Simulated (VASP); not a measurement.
# CaPd3I (Pm-3m) in VASP: reference runs

How does CaPd3I come out in PBE? The cell is run as given.

All numbers are computed with VASP 6.6.1; they aren't measurements. Logs are shortened: lines on timing, memory, paths and dates and some standing lists are left out, and cuts for length are marked.

## (1) Starting point

The structure is cubic, space group Pm-3m (No. 221). Conventional cell: a = 4.846 Å, b = 4.846 Å, c = 4.846 Å, α = 90.00°, β = 90.00°, γ = 90.00°. Ca (site symmetry m-3m) is surrounded by 12 Pd at 3.43 Å. Around Pd (site symmetry 4/mmm) lie 2 I at 2.42 Å. I (site symmetry m-3m) is surrounded by 6 Pd at 2.42 Å.

The cell was built by a generator and needn't be a form met in nature.

## (2) Single point, PBE

Input file INCAR:

```
SYSTEM = CaPd3I
PREC = Accurate ; ENCUT = 520
EDIFF = 1E-7 ; ISMEAR = -1
SIGMA = 0.05 ; LREAL = .False.
LASPH = .True. ; NELM = 100
ALGO = Normal ; ISIF = 2
LWAVE = .False. ; LCHARG = .True.
GGA = PE ; LELF = .True.
LVHAR = .True. ; NBANDS = 32
```

Input file KPOINTS:

```
Automatic mesh
0
Gamma
  6 6 6
  0 0 0
```

Input file POSCAR:

```
CaPd3I
1.0
    4.8455104500      0.0000000000      0.0000000000
    0.0000000000      4.8455104500      0.0000000000
    0.0000000000      0.0000000000      4.8455104500
Ca Pd I
1 3 1
Direct
    0.0000000000      0.0000000000      0.0000000000
    0.5000000000      0.5000000000      0.0000000000
    0.0000000000      0.5000000000      0.5000000000
    0.5000000000      0.0000000000      0.5000000000
    0.5000000000      0.5000000000      0.5000000000
```

Potentials or basis: VASP PAW PBE potentials, release 64 (Ca_sv, Pd, I).

The run is started by

```sh
> cat potpaw_PBE.64/Ca_sv/POTCAR potpaw_PBE.64/Pd/POTCAR potpaw_PBE.64/I/POTCAR > POTCAR
> mpirun -np 1 vasp_std > vasp.out
```

OUTCAR:

```text
SYSTEM = CaPd3I
   PREC = Accurate
   ENCUT = 520
   EDIFF = 1E-7
   ISMEAR = -1
   LREAL = .False.
   LASPH = .True.
   NELM = 100
   ISIF = 2
   GGA = PE

 ion  position               nearest neighbor table
   1  0.000  0.000  0.000-
   2  0.500  0.500  0.000-   5 2.42   5 2.42   3 3.43   3 3.43   4 3.43   4 3.43   4 3.43   4 3.43
                             3 3.43   3 3.43
   3  0.000  0.500  0.500-   5 2.42   5 2.42   2 3.43   2 3.43   4 3.43   2 3.43   4 3.43   4 3.43
                             2 3.43   4 3.43
   4  0.500  0.000  0.500-   5 2.42   5 2.42   2 3.43   2 3.43   2 3.43   3 3.43   3 3.43   2 3.43
                             3 3.43   3 3.43
   5  0.500  0.500  0.500-   2 2.42   3 2.42   4 2.42   2 2.42   4 2.42   3 2.42

  LATTYP: Found a simple cubic cell.
 ALAT       =     4.8455104500

  Lattice vectors:

 A1 = (   4.8455104500,   0.0000000000,   0.0000000000)
 A2 = (   0.0000000000,   4.8455104500,   0.0000000000)
 A3 = (   0.0000000000,   0.0000000000,   4.8455104500)

Analysis of symmetry for initial positions (statically):
=====================================================================
 Subroutine PRICEL returns:
 Original cell was already a primitive cell.

 Routine SETGRP: Setting up the symmetry group for a
 simple cubic supercell.

 Subroutine GETGRP returns: Found 48 space group operations
 (whereof 48 operations were pure point group operations)
 out of a pool of 48 trial point group operations.

The static configuration has the point symmetry O_h .

Analysis of symmetry for dynamics (positions and initial velocities):
=====================================================================
 Subroutine PRICEL returns:
 Original cell was already a primitive cell.

 Routine SETGRP: Setting up the symmetry group for a
 simple cubic supercell.

 Subroutine GETGRP returns: Found 48 space group operations
 (whereof 48 operations were pure point group operations)
 out of a pool of 48 trial point group operations.

The dynamic configuration has the point symmetry O_h .

 Subroutine INISYM returns: Found 48 space group operations
 (whereof 48 operations are pure point group operations),
 and found     1 'primitive' translations

----------------------------------------------------------------------------------------

                                     Primitive cell

  volume of cell :     113.7676

  direct lattice vectors                    reciprocal lattice vectors
     4.845510450  0.000000000  0.000000000     0.206376606  0.000000000  0.000000000
     0.000000000  4.845510450  0.000000000     0.000000000  0.206376606  0.000000000
     0.000000000  0.000000000  4.845510450     0.000000000  0.000000000  0.206376606

  length of vectors
     4.845510450  4.845510450  4.845510450     0.206376606  0.206376606  0.206376606

  position of ions in fractional coordinates (direct lattice)
     0.000000000  0.000000000  0.000000000
     0.500000000  0.500000000  0.000000000
     0.000000000  0.500000000  0.500000000
     0.500000000  0.000000000  0.500000000
     0.500000000  0.500000000  0.500000000

  ion indices of the primitive-cell ions
   primitive index   ion index
                 1           1
                 2           2
                 3           3
                 4           4
                 5           5

----------------------------------------------------------------------------------------

 KPOINTS: Automatic mesh

Automatic generation of k-mesh.
 Grid dimensions read from file:
 generate k-points for:    6    6    6

 Generating k-lattice:

  Cartesian coordinates                     Fractional coordinates (reciprocal lattice)
     0.034396101  0.000000000  0.000000000     0.166666667  0.000000000  0.000000000
     0.000000000  0.034396101  0.000000000     0.000000000  0.166666667  0.000000000
     0.000000000  0.000000000  0.034396101     0.000000000  0.000000000  0.166666667

  Length of vectors
     0.034396101  0.034396101  0.034396101

  Shift w.r.t. Gamma in fractional coordinates (k-lattice)
     0.000000000  0.000000000  0.000000000

 Subroutine IBZKPT returns following result:
 ===========================================

 Found     20 irreducible k-points:

 Following reciprocal coordinates:
            Coordinates               Weight
  0.000000  0.000000  0.000000      1.000000
  0.166667  0.000000  0.000000      6.000000
  0.333333  0.000000  0.000000      6.000000
  0.500000  0.000000  0.000000      3.000000
  0.166667  0.166667  0.000000     12.000000
  0.333333  0.166667  0.000000     24.000000
[... 12 lines left out ...]
  0.500000  0.500000  0.333333      6.000000
  0.500000  0.500000  0.500000      1.000000
   k-points           NKPTS =     20   k-points in BZ     NKDIM =     20   number of bands    NBANDS=     32
   number of dos      NEDOS =    301   number of ions     NIONS =      5
   total plane-waves  NPLWV =  46656
   dimension x,y,z NGX =    36 NGY =   36 NGZ =   36
   dimension x,y,z NGXF=    72 NGYF=   72 NGZF=   72
   ions per type =               1   3   1
   NGX,Y,Z   is equivalent  to a cutoff of  12.35, 12.35, 12.35 a.u.
   NGXF,Y,Z  is equivalent  to a cutoff of  24.70, 24.70, 24.70 a.u.
 SYSTEM =  CaPd3I
   PREC   = accura    normal or accurate (medium, high low for compatibility)
   ISTART =      0    job   : 0-new  1-cont  2-samecut
   ICHARG =      2    charge: 1-file 2-atom 10-const
   ISPIN  =      1    spin polarized calculation?
   LNONCOLLINEAR =      F non collinear calculations
   LSORBIT =      F    spin-orbit coupling
   LASPH  =      T    aspherical Exc in radial PAW
   ENCUT  =  520.0 eV  38.22 Ry    6.18 a.u.   9.01  9.01  9.01*2*pi/ulx,y,z
   NELM   =    100;   NELMIN=  2; NELMDL= -5     # of ELM steps
   EDIFF  = 0.1E-06   stopping-criterion for ELM
   LREAL  =      F    real-space projection
   EDIFFG = 0.1E-05   stopping-criterion for IOM
   NSW    =      0    number of steps for IOM
   IBRION =     -1    ionic relax: 0-MD 1-quasi-New 2-CG
   NFREE  =      0    steps in history (QN), initial steepest desc. (CG)
   ISIF   =      2    stress and relaxation
   ISYM   =      2    0-nonsym 1-usesym 2-fastsym
   POTIM  = 0.5000    time-step for ionic-motion
   TEBEG  =    0.0;   TEEND  =   0.0 temperature during run
   PSTRESS=    0.0 pullay stress
   NELECT =      47.0000    total number of electrons
   NUPDOWN=      -1.0000    fix difference up-down
   EMIN   =  10.00;   EMAX   =-10.00  energy-range for DOS
   EFERMI =   0.00;   METHOD = LEGACY
   ISMEAR =    -1;   SIGMA  =   0.05  broadening in eV -4-tet -1-fermi 0-gaus
   EFERMI_NEDOS =   21; number of points for ismear=-14 and -15
   IALGO  =     38    algorithm
   IMIX   =      4    mixing-type and parameters
     AMIX     =   0.40;   BMIX     =  1.00
     AMIX_MAG =   1.60;   BMIX_MAG =  1.00
  volume/ion in A,a.u.               =      22.75       153.55
  Fermi-wavevector in a.u.,A,eV,Ry     =   1.219274  2.304093 20.226811  1.486629
  Thomas-Fermi vector in A             =   2.354532
   LORBIT       =      0    0 simple, 1 ext, 2 COOP (PROOUT), +10 PAW based schemes
   GGA     = PE    functional components
   LHFCALC =     F    Hartree Fock is set to
   AEXX    =    0.0000 exact exchange contribution
   IVDW    =     0    specifies the selected vdW correction
   LEPSILON=     F    determine dielectric tensor
   LRPA    =     F    only Hartree local field effects (RPA)
 non-spin polarized calculation
  energy-cutoff  :      520.00
  volume of cell :      113.77
 maximum number of plane-waves:      3112
   NGX = 19   NGY = 19   NGZ = 19

 number of electron      46.9999983 magnetization

 Free energy of the ion-electron system (eV)
  ---------------------------------------------------
  ext. energy  EPLUGINS =         0.00000000
  ---------------------------------------------------
  free energy    TOTEN  =       -18.54782028 eV

  energy without entropy =      -18.53243186  energy(sigma->0) =      -18.54012607

 E-fermi :   7.4881     XC(G=0): -10.3787

 val. band max:        7.3605159163   @ k =   0.5000   0.0000   0.0000
 cond. band min:       7.5121431949   @ k =   0.3333   0.0000   0.0000
 fundamental gap:      0.1516272786
 Fermi energy:         7.4881157574

 k-point     1 :       0.0000    0.0000    0.0000
  band No.  band energies     occupation
      1     -34.8314      2.00000
      2     -15.8047      2.00000
      3     -15.8047      2.00000
      4     -15.8047      2.00000
      5      -9.8390      2.00000
      6       1.1994      2.00000
[... 24 lines left out ...]
     31      10.9247      0.00000
     32      10.9247      0.00000

 k-point     2 :       0.1667    0.0000    0.0000
  band No.  band energies     occupation
      1     -34.8313      2.00000
      2     -15.8069      2.00000
      3     -15.8047      2.00000
      4     -15.8047      2.00000
      5      -9.7609      2.00000
      6       0.2706      2.00000
[... 24 lines left out ...]
     31      11.0446      0.00000
     32      11.2183      0.00000

 k-point     3 :       0.3333    0.0000    0.0000
  band No.  band energies     occupation
      1     -34.8312      2.00000
      2     -15.8112      2.00000
      3     -15.8047      2.00000
      4     -15.8047      2.00000
      5      -9.5938      2.00000
      6      -0.8955      2.00000
[... 24 lines left out ...]
     31      10.5511      0.00000
     32      11.1008      0.00000

 k-point     4 :       0.5000    0.0000    0.0000
  band No.  band energies     occupation
      1     -34.8311      2.00000
      2     -15.8133      2.00000
      3     -15.8047      2.00000
      4     -15.8047      2.00000
      5      -9.5037      2.00000
      6      -1.3582      2.00000
[... 24 lines left out ...]
     31      10.5311      0.00000
     32      10.9479      0.00000

 k-point     5 :       0.1667    0.1667    0.0000
  band No.  band energies     occupation
      1     -34.8313      2.00000
      2     -15.8071      2.00000
      3     -15.8065      2.00000
      4     -15.8047      2.00000
      5      -9.6820      2.00000
      6       0.1150      2.00000
[... 444 lines left out ...]
     31      10.7372      0.00000
     32      12.1739      0.00000

 k-point    18 :       0.5000    0.3333    0.3333
  band No.  band energies     occupation
      1     -34.8309      2.00000
      2     -15.8110      2.00000
      3     -15.8094      2.00000
      4     -15.8089      2.00000
      5      -8.9659      2.00000
      6      -1.5936      2.00000
[... 24 lines left out ...]
     31      10.7711      0.00000
     32      12.1785      0.00000

 k-point    19 :       0.5000    0.5000    0.3333
  band No.  band energies     occupation
      1     -34.8308      2.00000
      2     -15.8107      2.00000
      3     -15.8107      2.00000
      4     -15.8089      2.00000
      5      -8.8620      2.00000
      6      -1.6328      2.00000
[... 24 lines left out ...]
     31      10.7135      0.00000
     32      11.6839      0.00000

 k-point    20 :       0.5000    0.5000    0.5000
  band No.  band energies     occupation
      1     -34.8308      2.00000
      2     -15.8103      2.00000
      3     -15.8103      2.00000
      4     -15.8103      2.00000
      5      -8.7547      2.00000
      6      -1.6731      2.00000
[... 24 lines left out ...]
     31      10.7137      0.00000
     32      11.2313      0.00000

------------------------ aborting loop because EDIFF is reached ----------------------------------------

  FORCE on cell =-STRESS in cart. coord.  units (eV):
  Direction    XX          YY          ZZ          XY          YZ          ZX
  --------------------------------------------------------------------------------------
  -------------------------------------------------------------------------------------
  Total        6.4921945      6.4921945      6.4921945     -0.0000000      0.0000000      0.0000000
  in kB       91.4289019     91.4289019     91.4289019     -0.0000000      0.0000000      0.0000000
  external PRESSURE =      91.4289019 kB  Pullay stress =       0.0000000 kB

 VOLUME and BASIS-vectors are now :
 -----------------------------------------------------------------------------
  energy-cutoff  :      520.00
  volume of cell :      113.77
      direct lattice vectors                 reciprocal lattice vectors
     4.845510450  0.000000000  0.000000000     0.206376606  0.000000000  0.000000000
     0.000000000  4.845510450  0.000000000     0.000000000  0.206376606  0.000000000
     0.000000000  0.000000000  4.845510450     0.000000000  0.000000000  0.206376606

 POSITION                                       TOTAL-FORCE (eV/Angst)
 -----------------------------------------------------------------------------------
      0.00000      0.00000      0.00000         0.000000      0.000000      0.000000
      2.42276      2.42276      0.00000         0.000000      0.000000      0.000000
      0.00000      2.42276      2.42276         0.000000      0.000000      0.000000
      2.42276      0.00000      2.42276         0.000000      0.000000      0.000000
      2.42276      2.42276      2.42276         0.000000      0.000000      0.000000
 -----------------------------------------------------------------------------------
    total drift:                                0.000000      0.000000      0.000000

  FREE ENERGIE OF THE ION-ELECTRON SYSTEM (eV)
  ---------------------------------------------------
  free  energy   TOTEN  =       -18.5478202767 eV

  energy  without entropy=      -18.5324318643  energy(sigma->0) =      -18.54012607
```

Wall time 42 s (1 thread of Intel Xeon Platinum 8488C (Sapphire Rapids), shared host); peak memory 0.25 GiB.

Results:

| Item | Value |
| --- | --- |
| Free energy | -18.5478 eV |
| Pressure | 9.1 GPa |
| Band gap on the k mesh | none (metal or under the smearing width) |

Levels at points of the mesh, in eV from the Fermi level:
| k point | band 19 | band 20 | band 21 | band 22 | band 23 | band 24 | band 25 | band 26 | band 27 | band 28 |
| --- | --- | --- | --- | --- | --- | --- | --- | --- | --- | --- |
| (0.00, 0.00, 0.00) | -3.05 | -2.74 | -2.74 | -2.74 | -2.26 | 0.22 | 0.70 | 0.70 | 3.13 | 3.13 |
| (0.50, 0.00, 0.00) | -2.99 | -2.74 | -2.68 | -2.53 | -2.53 | -0.13 | 1.52 | 1.63 | 1.95 | 1.95 |
| (0.50, 0.50, 0.00) | -2.94 | -2.72 | -1.95 | -1.95 | -1.73 | -1.44 | -0.43 | 1.66 | 1.66 | 2.93 |
| (0.50, 0.50, 0.50) | -2.52 | -2.52 | -1.27 | -1.27 | -1.27 | -0.92 | -0.92 | -0.92 | 3.20 | 3.20 |

Caveat: an odd number of electrons without spin polarisation forces a metal; a magnetic or distorted state may lie lower.
